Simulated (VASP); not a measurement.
Computed with PBE GGA, VASP's PBE PAW potentials (set 64) (plane waves; VASP).

VASP ran on this input.

### INCAR
```
! general
SYSTEM  =LiF
PREC    =Accurate
ENCUT   =400
LREAL   =F
LASPH   =T

! electronic loop
EDIFF   =1E-8
NELM    =100
ALGO    =Normal

! smearing
ISMEAR  =-1
SIGMA   =0.01

! functional
GGA     =PE

! ions
IBRION  =8
NSW     =1
ISIF    =2

! output
LWAVE   =F
LCHARG  =F

! other
LEPSILON=T
```

File POSCAR:
```
LiF
2.849640
  0.0000000000   0.7071068626   0.7071068626
  0.7071068626   0.0000000000   0.7071068626
  0.7071068626   0.7071068626   0.0000000000
Li F
1 1
Cart
  0.0000000000   0.0000000000   0.0000000000
  0.7071068626   0.7071068626   0.7071068626
```

**KPOINTS**
```
Automatic mesh
0
Gamma
7 7 7
0 0 0
```

POTCAR, in this order: Li_sv F (PBE.64 set). Program: vasp_std.

The run wrote:

OUTCAR:
```


 HEAD OF MICROSCOPIC STATIC DIELECTRIC TENSOR (INDEPENDENT PARTICLE, excluding Hartree and local field effects)
 ------------------------------------------------------
           2.058043    -0.000000     0.000000
           0.000000     2.058043     0.000000
          -0.000000    -0.000000     2.058043
 ------------------------------------------------------

 MACROSCOPIC STATIC DIELECTRIC TENSOR (including local field effects in DFT)
 ------------------------------------------------------
           2.038186    -0.000000     0.000000
          -0.000000     2.038186     0.000000
          -0.000000    -0.000000     2.038186
 ------------------------------------------------------

 PIEZOELECTRIC TENSOR (including local field effects)  for field in x, y, z        (e  Angst)
          XX          YY          ZZ          XY          YZ          ZX
  --------------------------------------------------------------------------------
  x     0.00000     0.00000     0.00000     0.00000     0.00000     0.00000
  y     0.00000     0.00000     0.00000     0.00000     0.00000     0.00000
  z     0.00000     0.00000     0.00000     0.00000     0.00000     0.00000

 PIEZOELECTRIC TENSOR (including local field effects)  for field in x, y, z        (C/m^2)
          XX          YY          ZZ          XY          YZ          ZX
  --------------------------------------------------------------------------------
  x     0.00000     0.00000     0.00000     0.00000     0.00000     0.00000
  y     0.00000     0.00000     0.00000     0.00000     0.00000     0.00000
  z     0.00000     0.00000     0.00000     0.00000     0.00000     0.00000

 BORN EFFECTIVE CHARGES (including local field effects) (in |e|, cummulative output)
 ---------------------------------------------------------------------------------
 ion    1
    1     1.03586    -0.00000     0.00000
    2     0.00000     1.03586    -0.00000
    3    -0.00000     0.00000     1.03586
 ion    2
    1    -1.03586     0.00000    -0.00000
    2    -0.00000    -1.03586     0.00000
    3     0.00000    -0.00000    -1.03586

   1 f  =   10.312901 THz    64.797868 2PiTHz  344.001350 cm-1    42.650712 meV

   2 f  =   10.312901 THz    64.797868 2PiTHz  344.001350 cm-1    42.650712 meV

   3 f  =   10.312901 THz    64.797868 2PiTHz  344.001350 cm-1    42.650712 meV

   4 f/i=    0.017703 THz     0.111234 2PiTHz    0.590521 cm-1     0.073215 meV

   5 f/i=    0.017703 THz     0.111234 2PiTHz    0.590521 cm-1     0.073215 meV

   6 f/i=    0.017703 THz     0.111234 2PiTHz    0.590521 cm-1     0.073215 meV

 MACROSCOPIC STATIC DIELECTRIC TENSOR IONIC CONTRIBUTION
 ------------------------------------------------------
           5.334682     0.000000    -0.000000
           0.000000     5.334682     0.000000
          -0.000000     0.000000     5.334682
 ------------------------------------------------------

 ELASTIC MODULI CONTR FROM IONIC RELAXATION (kBar)
 Direction    XX          YY          ZZ          XY          YZ          ZX
 --------------------------------------------------------------------------------
 XX           0.0000      0.0000      0.0000      0.0000      0.0000      0.0000
 YY           0.0000      0.0000      0.0000      0.0000      0.0000      0.0000
 ZZ           0.0000      0.0000      0.0000      0.0000      0.0000      0.0000
 XY           0.0000      0.0000      0.0000      0.0000      0.0000      0.0000
 YZ           0.0000      0.0000      0.0000      0.0000      0.0000      0.0000
 ZX           0.0000      0.0000      0.0000      0.0000      0.0000      0.0000
 --------------------------------------------------------------------------------

 PIEZOELECTRIC TENSOR IONIC CONTR  for field in x, y, z        (C/m^2)
          XX          YY          ZZ          XY          YZ          ZX
  --------------------------------------------------------------------------------
  x     0.00000     0.00000     0.00000     0.00000     0.00000     0.00000
  y     0.00000     0.00000     0.00000     0.00000     0.00000     0.00000
  z     0.00000     0.00000     0.00000     0.00000     0.00000     0.00000
```
(Selected blocks of OUTCAR.)

### OUTCAR
```
 val. band max:       -1.0393264048   @ k =   0.0000   0.0000   0.0000

 cond. band min:       8.2734829895   @ k =   0.0000   0.0000   0.0000


 Fermi energy:        -0.6924386020

 k-point     1 :       0.0000    0.0000    0.0000
  band No.  band energies     occupation
      1     -42.0128      2.00000
      2     -21.0022      2.00000
      3      -1.0393      2.00000
      4      -1.0393      2.00000
      5      -1.0393      2.00000
      6       8.2735      0.00000
      7      22.9435      0.00000
      8      22.9435      0.00000
      9      22.9436      0.00000

 k-point     2 :       0.1429    0.0000    0.0000
  band No.  band energies     occupation
      1     -42.0022      2.00000
      2     -20.9130      2.00000
      3      -1.5828      2.00000
      4      -1.0829      2.00000
      5      -1.0829      2.00000
      6       8.7600      0.00000
      7      19.1256      0.00000
      8      21.0352      0.00000
      9      21.0353      0.00000

 k-point     3 :       0.2857    0.0000    0.0000
  band No.  band energies     occupation
      1     -41.9779      2.00000
      2     -20.7334      2.00000
      3      -2.6557      2.00000
      4      -1.1818      2.00000
      5      -1.1818      2.00000
      6       9.5866      0.00000
      7      16.5921      0.00000
      8      19.0998      0.00000
      9      19.0999      0.00000

 k-point     4 :       0.4286    0.0000    0.0000
  band No.  band energies     occupation
      1     -41.9576      2.00000
      2     -20.5748      2.00000
      3      -3.3889      2.00000
      4      -1.2512      2.00000
      5      -1.2512      2.00000
      6       9.7686      0.00000
      7      16.0312      0.00000
      8      18.0088      0.00000
      9      18.0088      0.00000

 k-point     5 :       0.1429    0.1429    0.0000
  band No.  band energies     occupation
      1     -41.9988      2.00000
      2     -20.8847      2.00000
      3      -1.5487      2.00000
...
```

At this cut-off the stress carries a Pulay error, which pulls relaxed volumes low.

The structure is a typed LiF crystal (Fm-3m). The cell was not relaxed at this level. The run is one of a series of settings (EDIFF = 1E-8, IBRION = 8, LEPSILON = .TRUE., NSW = 1 against the base run), some of them coarse on purpose.
